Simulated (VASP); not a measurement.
VASP runs on ZnInGaO₄ (space group R3m) share one base input (PBE GGA, plane waves, VASP's PBE PAW potentials (set 64)) and change the settings named in each case.

POSCAR:
```
ZnInGaO4
8.8742280
  0.1895857307   0.1094574086   1.0000000000
 -0.1895857307   0.1094574086   1.0000000000
  0.0000000000  -0.2189147045   1.0000000000
In Ga Zn O
1 1 1 4
Cart
  0.0000000000   0.0000000000   0.0000000000
 -0.0000000000   0.0000000882   2.3487000000
  0.0000000000   0.0000000245   0.6513000000
  0.0000000000   0.0000000982   2.6154000000
  0.0000000000   0.0000000144   0.3846000000
 -0.0000000000   0.0000000797   2.1216000000
 -0.0000000000   0.0000000330   0.8784000000
```

File KPOINTS:
```
kpoints
0
gamma
 9 9 9
0 0 0
```

**INCAR**
```
EDIFF=1E-6   ! SCF stop (eV)
ENCUT=400   ! plane-wave cut-off (eV)
NELM=100   ! most electronic steps
LWAVE=F
ISMEAR=0   ! Gaussian
ISIF=2
SIGMA=0.1   ! width (eV)
SYSTEM=ZnInGaO4
GGA=PE
LREAL=F   ! projection in real space or not
LMAXMIX=4   ! l cut-off of mixed one-centre charges
ALGO=Normal   ! blocked Davidson
PREC=Accurate
LASPH=T   ! aspherical one-centre terms
LCHARG=F
```

POTCAR, in this order: In_d Ga_d Zn O (PBE.64 set). Program: vasp_std.

```csv
change,E (eV/atom),P (GPa),largest force (eV/Å),−TS (eV)
base run,-5.3385,-6.52,1.699,-0.0009
"ENCUT = 240, KPOINTS 6×6×6 Γ-centred mesh shifted by (0.5, 0.5, 0.5)",-5.5354,-92.51,1.700,-0.0019
"EDIFF = 1E-03, ENCUT = 240, KPOINTS 1×1×1 Γ-centred mesh shifted by (0.5, 0.5, 0.5)",-3.4580,-63.98,3.157,0.0000
"ENCUT = 240, KPOINTS 3×3×3 Γ-centred mesh",[?],[?],[?],[?]
"EDIFF = 1E-03, ENCUT = 320, KPOINTS 6×6×6 Γ-centred mesh shifted by (0.5, 0.5, 0.5)",[?],[?],[?],[?]
```

### Question
Complete the blanks.

### Answer

- ENCUT = 240, KPOINTS 3×3×3 Γ-centred mesh, E (eV/atom): -5.5086
- ENCUT = 240, KPOINTS 3×3×3 Γ-centred mesh, P (GPa): -92.63
- ENCUT = 240, KPOINTS 3×3×3 Γ-centred mesh, largest force (eV/Å): 1.670
- ENCUT = 240, KPOINTS 3×3×3 Γ-centred mesh, −TS (eV): -0.0071
- EDIFF = 1E-03, ENCUT = 320, KPOINTS 6×6×6 Γ-centred mesh shifted by (0.5, 0.5, 0.5), E (eV/atom): -5.3833
- EDIFF = 1E-03, ENCUT = 320, KPOINTS 6×6×6 Γ-centred mesh shifted by (0.5, 0.5, 0.5), P (GPa): -26.05
- EDIFF = 1E-03, ENCUT = 320, KPOINTS 6×6×6 Γ-centred mesh shifted by (0.5, 0.5, 0.5), largest force (eV/Å): 1.732
- EDIFF = 1E-03, ENCUT = 320, KPOINTS 6×6×6 Γ-centred mesh shifted by (0.5, 0.5, 0.5), −TS (eV): -0.0020

The runs at 240 and 320 eV are not converged in the cut-off: their large negative pressures are mostly Pulay stress, not a property of the crystal, and their energies say nothing about stability. The run at a single k-point is also far from converged in the mesh.

The structure was generated: ZnInGaO4 was put into an ordered model structure, which need not be its known phase. The cell was not relaxed at this level.
